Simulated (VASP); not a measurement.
Computed with PBEsol GGA, VASP's PBE PAW potentials (set 64) (plane waves; VASP).

VASP input:

INCAR:
```
ALGO = Normal
EDIFF = 1E-7
ENCUT = 400
GGA = PS
ICHARG = 11
ISMEAR = 0
LASPH = .True.
LCHARG = .False.
LMAXMIX = 4
LORBIT = 11
LREAL = .False.
LWAVE = .False.
NELM = 100
PREC = Accurate
SIGMA = 0.05
SYSTEM = ZrS
```

**KPOINTS**
```
k-points along high-symmetry lines
10
Line-mode
Reciprocal
  0.000000   0.000000   0.000000 ! GAMMA
  0.500000   0.000000   0.000000 ! M

  0.500000   0.000000   0.000000 ! M
  0.333333   0.333333   0.000000 ! K

  0.333333   0.333333   0.000000 ! K
  0.000000   0.000000   0.000000 ! GAMMA

  0.000000   0.000000   0.000000 ! GAMMA
  0.000000   0.000000   0.500000 ! A

  0.000000   0.000000   0.500000 ! A
  0.500000   0.000000   0.500000 ! L

  0.500000   0.000000   0.500000 ! L
  0.333333   0.333333   0.500000 ! H

  0.333333   0.333333   0.500000 ! H
  0.000000   0.000000   0.500000 ! A

  0.500000   0.000000   0.500000 ! L
  0.500000   0.000000   0.000000 ! M

  0.333333   0.333333   0.500000 ! H
  0.333333   0.333333   0.000000 ! K
```

File POSCAR:
```
ZrS
1
    3.4566941101    -0.0000000000     0.0000000000
   -1.7283470550     2.9935850788    -0.0000000000
   -0.0000000000     0.0000000000     8.0534224170
Zr S
2 2
Direct
  0.3333330000   0.6666670000   0.0338354741
  0.6666670000   0.3333330000   0.5338354741
  0.3333330000   0.6666670000   0.3411645259
  0.6666670000   0.3333330000   0.8411645259
```

POTCAR, in this order: Zr_sv S (PBE.64 set). Program: vasp_std. Read from the step before: CHGCAR.

What VASP printed:

File OUTCAR:
```
 ion  position               nearest neighbor table
   1  0.333  0.667  0.034-   3 2.48   4 2.53   4 2.53   4 2.53
   2  0.667  0.333  0.534-   4 2.48   3 2.53   3 2.53   3 2.53
   3  0.333  0.667  0.341-   1 2.48   2 2.53   2 2.53   2 2.53
   4  0.667  0.333  0.841-   2 2.48   1 2.53   1 2.53   1 2.53
  LATTYP: Found a hexagonal cell.
 ALAT       =     3.4566941101
 C/A-ratio  =     2.3298047674
 Subroutine PRICEL returns:
 Original cell was already a primitive cell.
 Subroutine GETGRP returns: Found 12 space group operations
The static configuration has the point symmetry C_3v.
 The point group associated with its full space group is C_6v.
The dynamic configuration has the point symmetry C_3v.
 Subroutine INISYM returns: Found 12 space group operations
   k-points           NKPTS =     90   k-points in BZ     NKDIM =     90   number of bands    NBANDS=     22
   number of dos      NEDOS =    301   number of ions     NIONS =      4
   total plane-waves  NPLWV =  31104
   dimension x,y,z NGX =    24 NGY =   24 NGZ =   54
   dimension x,y,z NGXF=    48 NGYF=   48 NGZF=  108
   ions per type =               2   2
   PREC   = accura    normal or accurate (medium, high low for compatibility)
   ISTART =      0    job   : 0-new  1-cont  2-samecut
   ICHARG =     11    charge: 1-file 2-atom 10-const
   ISPIN  =      1    spin polarized calculation?
   LNONCOLLINEAR =      F non collinear calculations
   LSORBIT =      F    spin-orbit coupling
   INIWAV =      1    electr: 0-lowe 1-rand  2-diag
   ENCUT  =  400.0 eV  29.40 Ry    5.42 a.u.   5.64  5.64 13.13*2*pi/ulx,y,z
   NELM   =    100;   NELMIN=  2; NELMDL= -5     # of ELM steps
   EDIFF  = 0.1E-06   stopping-criterion for ELM
   LREAL  =      F    real-space projection
   NLSPLINE    = F    spline interpolate recip. space projectors
   LMAXMIX     =    4 max onsite mixed and CHGCAR
   VOSKOWN=      0    Vosko Wilk Nusair interpolation
   EDIFFG = 0.1E-05   stopping-criterion for IOM
   NSW    =      0    number of steps for IOM
   NBLOCK =      1;   KBLOCK =      1    inner block; outer block
   IBRION =     -1    ionic relax: 0-MD 1-quasi-New 2-CG
   NFREE  =      0    steps in history (QN), initial steepest desc. (CG)
   ISIF   =      2    stress and relaxation
   ISYM   =      2    0-nonsym 1-usesym 2-fastsym
   TEIN   =    0.0    initial temperature
   TEBEG  =    0.0;   TEEND  =   0.0 temperature during run
   SMASS  =  -3.00    Nose mass-parameter (am)
   PSTRESS=    0.0 pullay stress
   NELECT =      36.0000    total number of electrons
   EFERMI =   0.00;   METHOD = LEGACY
   ISMEAR =     0;   SIGMA  =   0.05  broadening in eV -4-tet -1-fermi 0-gaus
   IALGO  =     38    algorithm
   LDIAG  =      T    sub-space diagonalisation (order eigenvalues)
   IMIX   =      4    mixing-type and parameters
     AMIX     =   0.40;   BMIX     =  1.00
     AMIX_MAG =   1.60;   BMIX_MAG =  1.00
     AMIN     =   0.10
   GGA     = PS    functional components
   VOSKOWN =     0    Vosko Wilk Nusair interpolation
   LHFCALC =     F    Hartree Fock is set to
   LHFONE  =     F    Hartree Fock one center treatment
   AEXX    =    0.0000 exact exchange contribution
   IVDW    =     0    specifies the selected vdW correction
   LEPSILON=     F    determine dielectric tensor
   LRPA    =     F    only Hartree local field effects (RPA)
  energy-cutoff  :      400.00
  volume of cell :       83.34
      direct lattice vectors                 reciprocal lattice vectors
     3.456694110  0.000000000  0.000000000     0.289293750  0.167023815  0.000000000
    -1.728347055  2.993585079  0.000000000     0.000000000  0.334047630  0.000000000
     0.000000000  0.000000000  8.053422417     0.000000000  0.000000000  0.124170812
 k-point     1 :   0.0000 0.0000 0.0000  plane waves:    1515
 k-point     2 :   0.0556 0.0000 0.0000  plane waves:    1525
 k-point     3 :   0.1111 0.0000 0.0000  plane waves:    1521
 k-point     4 :   0.1667 0.0000 0.0000  plane waves:    1522
 k-point     5 :   0.2222 0.0000 0.0000  plane waves:    1516
 k-point     6 :   0.2778 0.0000 0.0000  plane waves:    1524
...
```

**OSZICAR**
```
       N       E                     dE             d eps       ncg     rms          rms(c)
DAV:   1     0.268013842252E+03    0.26801E+03   -0.16766E+04  3984   0.129E+03
DAV:   2    -0.560781842671E+01   -0.27362E+03   -0.26877E+03  4558   0.370E+02
DAV:   3    -0.298839404311E+02   -0.24276E+02   -0.23974E+02  7204   0.819E+01
DAV:   4    -0.310514546135E+02   -0.11675E+01   -0.11666E+01  5420   0.179E+01
DAV:   5    -0.310968942267E+02   -0.45440E-01   -0.45437E-01  6020   0.295E+00
DAV:   6    -0.310980636612E+02   -0.11694E-02   -0.11694E-02  5404   0.485E-01
DAV:   7    -0.310980836479E+02   -0.19987E-04   -0.19987E-04  5942   0.691E-02
DAV:   8    -0.310980842331E+02   -0.58519E-06   -0.58526E-06  5418   0.102E-02
DAV:   9    -0.310980842447E+02   -0.11618E-07   -0.11595E-07  4030   0.152E-03
   1 F= -.31098084E+02 E0= -.31097739E+02  d E =-.690375E-03
```

### OUTCAR
```
 val. band max:        7.8439478192   @ k =   0.1111   0.1111   0.0000

 cond. band min:       7.8959241485   @ k =   0.3889   0.2222   0.0000



 k-point     1 :       0.0000    0.0000    0.0000
  band No.  band energies     occupation
      1     -41.2580      2.00000
      2     -41.2555      2.00000
      3     -19.5650      2.00000
      4     -19.4590      2.00000
      5     -19.1437      2.00000
      6     -19.1437      2.00000
      7     -19.1401      2.00000
      8     -19.1401      2.00000
      9      -6.5283      2.00000
     10      -5.7410      2.00000
     11       1.5924      2.00000
     12       2.6180      2.00000
     13       4.8036      2.00000
     14       4.8037      2.00000
     15       5.2911      2.00000
     16       5.2911      2.00000
     17       6.8873      2.00000
     18       7.2028      2.00000
     19       8.6293      0.00000
     20       8.6293      0.00000
     21       9.5570      0.00000
     22       9.5730      0.00000

 k-point     2 :       0.0556    0.0000    0.0000
  band No.  band energies     occupation
      1     -41.2568      2.00000
      2     -41.2543      2.00000
      3     -19.5620      2.00000
      4     -19.4572      2.00000
      5     -19.1565      2.00000
      6     -19.1532      2.00000
      7     -19.1467      2.00000
      8     -19.1430      2.00000
      9      -6.5005      2.00000
     10      -5.7256      2.00000
     11       1.6412      2.00000
     12       2.6390      2.00000
     13       4.6532      2.00000
     14       4.7896      2.00000
     15       5.1653      2.00000
     16       5.2894      2.00000
     17       6.8841      2.00000
     18       7.3333      2.00000
     19       8.5204      0.00000
     20       8.6437      0.00000
     21       9.4960      0.00000
     22       9.5569      0.00000

 k-point     3 :       0.1111    0.0000    0.0000
  band No.  band energies     occupation
      1     -41.2533      2.00000
      2     -41.2509      2.00000
...
```

The density is held fixed in this step, so its total energy and stress have no physical meaning. The band edges are the extremes over the sampled points of these lines only. A gap as small as the one between them may close at other k-points, so this run doesn't show whether the crystal is a semiconductor or a semimetal.

The structure was generated: ZrS was put into the wurtzite type (P6_3mc), which need not be its known phase. It was relaxed first, which changed the volume by -38 %.
